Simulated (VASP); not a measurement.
Computed with PBE GGA, VASP's PBE PAW potentials (set 64) (plane waves; VASP).

The input files of a VASP run:

KPOINTS:
```
K-points
0
Gamma
5 5 5
```

POSCAR:
```
BaLiF3
1
    4.0421674388    -0.0000000000     0.0000000000
   -0.0000000000     4.0421674388     0.0000000000
    0.0000000000    -0.0000000000     4.0421674388
Ba Li F
1 1 3
Direct
  0.0000000000   0.0000000000   0.0000000000
  0.5000000000   0.5000000000   0.5000000000
  0.0000000000   0.5000000000   0.5000000000
  0.5000000000   0.0000000000   0.5000000000
  0.5000000000   0.5000000000   0.0000000000
```

INCAR:
```
ALGO=Normal
EDIFF=1E-6
ENCUT=500
GGA=PE
ISMEAR=0
LASPH=.TRUE.
LCHARG=.TRUE.
LMAXMIX=4
LREAL=.FALSE.
LWAVE=.FALSE.
NELM=100
PREC=Accurate
SIGMA=0.05
SYSTEM=BaLiF3
```

POTCAR, in this order: Ba_sv Li_sv F (PBE.64 set). Program: vasp_std.

The resulting files:

OUTCAR:
```
 ion  position               nearest neighbor table
   1  0.000  0.000  0.000-   3 2.86   4 2.86   5 2.86   3 2.86   4 2.86   3 2.86   5 2.86   3 2.86
                             4 2.86   5 2.86   4 2.86   5 2.86   2 3.50   2 3.50   2 3.50   2 3.50
   2  0.500  0.500  0.500-   3 2.02   4 2.02   5 2.02   5 2.02   4 2.02   3 2.02   1 3.50   1 3.50
                             1 3.50   1 3.50   1 3.50   1 3.50   1 3.50   1 3.50
   3  0.000  0.500  0.500-   2 2.02   2 2.02   1 2.86   1 2.86   1 2.86   1 2.86
   4  0.500  0.000  0.500-   2 2.02   2 2.02   1 2.86   1 2.86   1 2.86   1 2.86
   5  0.500  0.500  0.000-   2 2.02   2 2.02   1 2.86   1 2.86   1 2.86   1 2.86
  LATTYP: Found a simple cubic cell.
 ALAT       =     4.0421674388
 Subroutine PRICEL returns:
 Original cell was already a primitive cell.
 Subroutine GETGRP returns: Found 48 space group operations
The static configuration has the point symmetry O_h .
The dynamic configuration has the point symmetry O_h .
 Subroutine INISYM returns: Found 48 space group operations
 Subroutine IBZKPT returns following result:
 Found     10 irreducible k-points:

 Following reciprocal coordinates:
            Coordinates               Weight
  0.000000  0.000000  0.000000      1.000000
  0.200000  0.000000  0.000000      6.000000
  0.400000  0.000000  0.000000      6.000000
  0.200000  0.200000  0.000000     12.000000
...
```

### OSZICAR
```
       N       E                     dE             d eps       ncg     rms          rms(c)
DAV:   1     0.245187068695E+03    0.24519E+03   -0.18643E+04   420   0.159E+03
DAV:   2    -0.146189871273E+02   -0.25981E+03   -0.25460E+03   562   0.363E+02
DAV:   3    -0.279905054843E+02   -0.13372E+02   -0.13347E+02   650   0.800E+01
DAV:   4    -0.288061211806E+02   -0.81562E+00   -0.81463E+00   625   0.119E+01
DAV:   5    -0.288214240194E+02   -0.15303E-01   -0.15303E-01   557   0.136E+00    0.902E+00
DAV:   6    -0.266691848833E+02    0.21522E+01   -0.93862E+00   450   0.244E+01    0.394E+00
DAV:   7    -0.266714208978E+02   -0.22360E-02   -0.67231E-01   572   0.516E+00    0.215E+00
DAV:   8    -0.266621249074E+02    0.92960E-02   -0.12719E-01   485   0.328E+00    0.419E-01
DAV:   9    -0.266618005151E+02    0.32439E-03   -0.33673E-02   500   0.133E+00    0.148E-01
DAV:  10    -0.266621516461E+02   -0.35113E-03   -0.42946E-03   485   0.504E-01    0.602E-02
DAV:  11    -0.266621154777E+02    0.36168E-04   -0.39018E-04   566   0.133E-01    0.187E-02
DAV:  12    -0.266621218187E+02   -0.63410E-05   -0.24054E-05   546   0.329E-02    0.518E-03
DAV:  13    -0.266621219125E+02   -0.93761E-07   -0.26630E-06   430   0.120E-02
   1 F= -.26662122E+02 E0= -.26662122E+02  d E =-.136203E-16
```

OUTCAR:
```
------------------------ aborting loop because EDIFF is reached ----------------------------------------
  FORCE on cell =-STRESS in cart. coord.  units (eV):
  Direction    XX          YY          ZZ          XY          YZ          ZX
  --------------------------------------------------------------------------------------
  Total        0.0227529      0.0227529      0.0227529     -0.0000000     -0.0000000     -0.0000000
  in kB        0.5519571      0.5519571      0.5519571     -0.0000000     -0.0000000     -0.0000000
  external PRESSURE =       0.5519571 kB  Pullay stress =       0.0000000 kB
  volume of cell :       66.05
      direct lattice vectors                 reciprocal lattice vectors
     4.042167439  0.000000000  0.000000000     0.247392028  0.000000000  0.000000000
     0.000000000  4.042167439  0.000000000     0.000000000  0.247392028  0.000000000
     0.000000000  0.000000000  4.042167439     0.000000000  0.000000000  0.247392028
 POSITION                                       TOTAL-FORCE (eV/Angst)
 -----------------------------------------------------------------------------------
      0.00000      0.00000      0.00000         0.000000      0.000000      0.000000
      2.02108      2.02108      2.02108         0.000000      0.000000      0.000000
      0.00000      2.02108      2.02108         0.000000      0.000000      0.000000
      2.02108      0.00000      2.02108         0.000000      0.000000      0.000000
      2.02108      2.02108      0.00000         0.000000      0.000000      0.000000
 -----------------------------------------------------------------------------------
    total drift:                                0.000000      0.000000     -0.000000
  FREE ENERGIE OF THE ION-ELECTRON SYSTEM (eV)
  ---------------------------------------------------
  free  energy   TOTEN  =       -26.6621219125 eV

  energy  without entropy=      -26.6621219125  energy(sigma->0) =      -26.66212191
```
(Selected blocks of OUTCAR.)

The structure comes from a computed database's BaLiF3 entry (Pm-3m); how it stands against other phases isn't given here. It was relaxed first.
